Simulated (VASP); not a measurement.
# TlH3 (Pm-3m) in VASP: further runs

TlH3 is run at these levels: LDA; tasks: single point, relaxation of cell and atoms.

All numbers are computed with VASP 6.6.1; they aren't measurements. Logs are shortened: lines on timing, memory, paths and dates and some standing lists are left out, and cuts for length are marked.

## Step 1: The cell of the first run

Symmetry: Pm-3m, No. 221, cubic system. The conventional cell has a = 3.861 Å, b = 3.861 Å, c = 3.861 Å, α = 90.00°, β = 90.00°, γ = 90.00°. Within 2.6 Å of Tl (site symmetry m-3m) lie 6 H at 1.93 Å. Within 2.6 Å of H (site symmetry 4/mmm) lie 2 Tl at 1.93 Å.

## Step 2: Single point, LDA

INCAR

```
SYSTEM = TlH3
PREC = Accurate ; ENCUT = 520
EDIFF = 1E-7 ; ISMEAR = 0
SIGMA = 0.1 ; LREAL = .False.
LASPH = .True. ; NELM = 60
ALGO = Normal ; ISIF = 2
LWAVE = .False. ; LCHARG = .True.
GGA = CA ; LELF = .True.
LVHAR = .True. ; NBANDS = 16
```

KPOINTS

```
Automatic mesh
0
Gamma
  12 12 12
  0 0 0
```

POSCAR

```
TlH3
1.0
    3.8609965203      0.0000000000      0.0000000000
    0.0000000000      3.8609965203      0.0000000000
    0.0000000000      0.0000000000      3.8609965203
Tl H
1 3
Direct
    0.0000000000      0.0000000000      0.0000000000
    0.5000000000      0.0000000000      0.0000000000
    0.0000000000      0.5000000000      0.0000000000
    0.0000000000      0.0000000000      0.5000000000
```

Potentials or basis: VASP PAW LDA potentials, release 64 (Tl_d, H).

Started as:

```sh
> cat potpaw_LDA.64/Tl_d/POTCAR potpaw_LDA.64/H/POTCAR > POTCAR
> mpirun -np 1 vasp_std > vasp.out
```

OUTCAR:

```text
SYSTEM = TlH3
   PREC = Accurate
   ENCUT = 520
   EDIFF = 1E-7
   ISMEAR = 0
   LREAL = .False.
   LASPH = .True.
   NELM = 60
   ISIF = 2
   GGA = CA

 ion  position               nearest neighbor table
   1  0.000  0.000  0.000-   2 1.93   3 1.93   4 1.93   4 1.93   3 1.93   2 1.93
   2  0.500  0.000  0.000-   1 1.93   1 1.93
   3  0.000  0.500  0.000-   1 1.93   1 1.93
   4  0.000  0.000  0.500-   1 1.93   1 1.93

  LATTYP: Found a simple cubic cell.
 ALAT       =     3.8609965203

  Lattice vectors:

 A1 = (   3.8609965203,   0.0000000000,   0.0000000000)
 A2 = (   0.0000000000,   3.8609965203,   0.0000000000)
 A3 = (   0.0000000000,   0.0000000000,   3.8609965203)

Analysis of symmetry for initial positions (statically):
=====================================================================
 Subroutine PRICEL returns:
 Original cell was already a primitive cell.

 Routine SETGRP: Setting up the symmetry group for a
 simple cubic supercell.

 Subroutine GETGRP returns: Found 48 space group operations
 (whereof 48 operations were pure point group operations)
 out of a pool of 48 trial point group operations.

The static configuration has the point symmetry O_h .

Analysis of symmetry for dynamics (positions and initial velocities):
=====================================================================
 Subroutine PRICEL returns:
 Original cell was already a primitive cell.

 Routine SETGRP: Setting up the symmetry group for a
 simple cubic supercell.

 Subroutine GETGRP returns: Found 48 space group operations
 (whereof 48 operations were pure point group operations)
 out of a pool of 48 trial point group operations.

The dynamic configuration has the point symmetry O_h .

 Subroutine INISYM returns: Found 48 space group operations
 (whereof 48 operations are pure point group operations),
 and found     1 'primitive' translations

----------------------------------------------------------------------------------------

                                     Primitive cell

  volume of cell :      57.5570

  direct lattice vectors                    reciprocal lattice vectors
     3.860996520  0.000000000  0.000000000     0.259000492  0.000000000  0.000000000
     0.000000000  3.860996520  0.000000000     0.000000000  0.259000492  0.000000000
     0.000000000  0.000000000  3.860996520     0.000000000  0.000000000  0.259000492

  length of vectors
     3.860996520  3.860996520  3.860996520     0.259000492  0.259000492  0.259000492

[... 88 lines left out ...]
   IBRION =     -1    ionic relax: 0-MD 1-quasi-New 2-CG
   NFREE  =      0    steps in history (QN), initial steepest desc. (CG)
   ISIF   =      2    stress and relaxation
   ISYM   =      2    0-nonsym 1-usesym 2-fastsym
   POTIM  = 0.5000    time-step for ionic-motion
   TEBEG  =    0.0;   TEEND  =   0.0 temperature during run
   PSTRESS=    0.0 pullay stress
   NELECT =      16.0000    total number of electrons
   NUPDOWN=      -1.0000    fix difference up-down
   EMIN   =  10.00;   EMAX   =-10.00  energy-range for DOS
   EFERMI =   0.00;   METHOD = LEGACY
   ISMEAR =     0;   SIGMA  =   0.10  broadening in eV -4-tet -1-fermi 0-gaus
   EFERMI_NEDOS =   21; number of points for ismear=-14 and -15
   IALGO  =     38    algorithm
   IMIX   =      4    mixing-type and parameters
     AMIX     =   0.40;   BMIX     =  1.00
     AMIX_MAG =   1.60;   BMIX_MAG =  1.00
  volume/ion in A,a.u.               =      14.39        97.10
  Fermi-wavevector in a.u.,A,eV,Ry     =   1.068437  2.019052 15.531822  1.141557
  Thomas-Fermi vector in A             =   2.204085
   LORBIT       =      0    0 simple, 1 ext, 2 COOP (PROOUT), +10 PAW based schemes
   GGA     = CA    functional components
   LHFCALC =     F    Hartree Fock is set to
   AEXX    =    0.0000 exact exchange contribution
   IVDW    =     0    specifies the selected vdW correction
   LEPSILON=     F    determine dielectric tensor
   LRPA    =     F    only Hartree local field effects (RPA)
 non-spin polarized calculation
 Gauss-broadening in eV      SIGMA  =   0.10
  energy-cutoff  :      520.00
  volume of cell :       57.56
 maximum number of plane-waves:      1596
 NGX is ok and might be reduce to    30
   NGX = 15   NGY = 15   NGZ = 15

 number of electron      15.9999999 magnetization

 Free energy of the ion-electron system (eV)
  ---------------------------------------------------
  ext. energy  EPLUGINS =         0.00000000
  ---------------------------------------------------
  free energy    TOTEN  =       -11.35736148 eV

  energy without entropy =      -11.35512013  energy(sigma->0) =      -11.35624081

 E-fermi :   1.5506     XC(G=0):  -8.2783

 val. band max:        1.5490376468   @ k =   0.0833   0.0833   0.0000
 cond. band min:       1.5713351687   @ k =   0.0833   0.0833   0.0833
 fundamental gap:      0.0222975219
 Fermi energy:         1.5506410012

 k-point     1 :       0.0000    0.0000    0.0000
  band No.  band energies     occupation
      1     -10.7729      2.00000
      2     -10.7729      2.00000
      3      -9.7821      2.00000
      4      -9.7821      2.00000
      5      -9.7821      2.00000
      6      -8.4512      2.00000
[... 433 lines left out ...]
      3      -9.9214      2.00000
      4      -9.8441      2.00000
      5      -9.8301      2.00000
      6      -6.1722      2.00000
[... 8 lines left out ...]
     15      13.8071      0.00000
     16      14.8561      0.00000

 [... further k-points ...]

------------------------ aborting loop because EDIFF is reached ----------------------------------------

  FORCE on cell =-STRESS in cart. coord.  units (eV):
  Direction    XX          YY          ZZ          XY          YZ          ZX
  --------------------------------------------------------------------------------------
  -------------------------------------------------------------------------------------
  Total        0.0152755      0.0152755      0.0152755      0.0000000     -0.0000000     -0.0000000
  in kB        0.4252148      0.4252148      0.4252148      0.0000000     -0.0000000     -0.0000000
  external PRESSURE =       0.4252148 kB  Pullay stress =       0.0000000 kB

 VOLUME and BASIS-vectors are now :
 -----------------------------------------------------------------------------
  energy-cutoff  :      520.00
  volume of cell :       57.56
      direct lattice vectors                 reciprocal lattice vectors
     3.860996520  0.000000000  0.000000000     0.259000492  0.000000000  0.000000000
     0.000000000  3.860996520  0.000000000     0.000000000  0.259000492  0.000000000
     0.000000000  0.000000000  3.860996520     0.000000000  0.000000000  0.259000492

 POSITION                                       TOTAL-FORCE (eV/Angst)
 -----------------------------------------------------------------------------------
      0.00000      0.00000      0.00000         0.000000      0.000000      0.000000
      1.93050      0.00000      0.00000         0.000000      0.000000      0.000000
      0.00000      1.93050      0.00000         0.000000      0.000000      0.000000
      0.00000      0.00000      1.93050         0.000000      0.000000      0.000000
 -----------------------------------------------------------------------------------
    total drift:                                0.000000      0.000000      0.000000

  FREE ENERGIE OF THE ION-ELECTRON SYSTEM (eV)
  ---------------------------------------------------
  free  energy   TOTEN  =       -11.3573614832 eV

  energy  without entropy=      -11.3551201280  energy(sigma->0) =      -11.35624081
```

It took 27 s on 1 thread of Intel Xeon 6975P-C (Granite Rapids), shared host; peak memory 0.2 GiB.

Results:

* Free energy: -11.3574 eV
* Pressure: 0.0 GPa
* Band gap on the k mesh: zero (bands 8 and 9 overlap by 5.31 eV)

Caveat: spin-orbit coupling is left out, which moves the levels of the heavy elements.

## Step 3: Relaxation of cell and atoms, LDA

This run uses another cell than the first one, of 14.33 Å³/atom.

INCAR

```
PREC = Accurate
ENCUT = 600
EDIFF = 1E-6
ISMEAR = 0
SIGMA = 0.1
LREAL = False
LASPH = True
NELM = 80
ALGO = Normal
ISIF = 3
LWAVE = False
LCHARG = False
GGA = CA
IBRION = 2
NSW = 100
EDIFFG = -0.005
```

KPOINTS

```
Automatic mesh
0
Gamma
  12 12 12
```

POSCAR

```
TlH3
1.0
    3.8552791775      0.0000000000      0.0000000000
    0.0000000000      3.8552791775      0.0000000000
    0.0000000000      0.0000000000      3.8552791775
Tl H
1 3
Direct
    0.0000000000      0.0000000000      0.0000000000
    0.5000000000      0.0000000000      0.0000000000
    0.0000000000      0.5000000000      0.0000000000
    0.0000000000      0.0000000000      0.5000000000
```

Potentials or basis: VASP PAW LDA potentials, release 64 (Tl_d, H).

Started as:

```sh
> cat potpaw_LDA.64/Tl_d/POTCAR potpaw_LDA.64/H/POTCAR > POTCAR
> mpirun -np 1 vasp_std > vasp.out
```

Run time: 28 s. Hardware: 1 thread of Intel Xeon 6975P-C (Granite Rapids), shared host; peak memory 0.21 GiB.

Results (log left out):

- Free energy: -11.3585 eV
- Relaxed volume: 14.42 Å³/atom
- Relaxed cell: a = 3.863 Å, b = 3.863 Å, c = 3.863 Å, α = 90.00°, β = 90.00°, γ = 90.00°
- Space group after relaxing (to 0.1 Å): Pm-3m (No. 221)
- Energy gained by relaxing: 0.1 meV/atom
- Ionic steps: 3
- Pressure after relaxing: 0.0 GPa
- Band gap on the k mesh: zero (bands 8 and 9 overlap by 5.29 eV)

Step by step:
```tsv
step	energy change (eV)	largest force (eV/Å)	pressure (GPa)	volume (Å³)
1	0.0000	0.0000	0.35	57.30
2	-0.0004	0.0000	0.12	57.56
3	-0.0004	0.0000	0.02	57.67
```

Final structure:
```yaml
crystal:
  lattice:
    - [3.86343, 0.00000, 0.00000]
    - [0.00000, 3.86343, 0.00000]
    - [0.00000, 0.00000, 3.86343]
  atoms:
    - { symbol: Tl, position: [0.00000, 0.00000, 0.00000] }
    - { symbol: H, position: [0.50000, 0.00000, 0.00000] }
    - { symbol: H, position: [0.00000, 0.50000, 0.00000] }
    - { symbol: H, position: [0.00000, 0.00000, 0.50000] }
```

Levels at points of the mesh, in eV from the Fermi level:
```tsv
k point	band 5	band 6	band 7	band 8	band 9	band 10	band 11	band 12
(0.00, 0.00, 0.00)	-11.33	-9.99	0.86	0.86	3.46	3.46	3.46	5.86
(0.50, 0.00, 0.00)	-11.32	-8.36	-5.05	1.11	4.63	4.63	5.30	6.23
(0.50, 0.50, 0.00)	-11.39	-6.73	-4.58	-4.58	3.81	4.24	5.84	7.64
(0.50, 0.50, 0.50)	-11.46	-4.51	-4.19	-4.19	-4.19	5.43	5.43	5.43
```

Caveat: spin-orbit coupling is left out, which moves the levels of the heavy elements.

The gap in the log of VASP goes by the Fermi energy; the results here count the filled bands.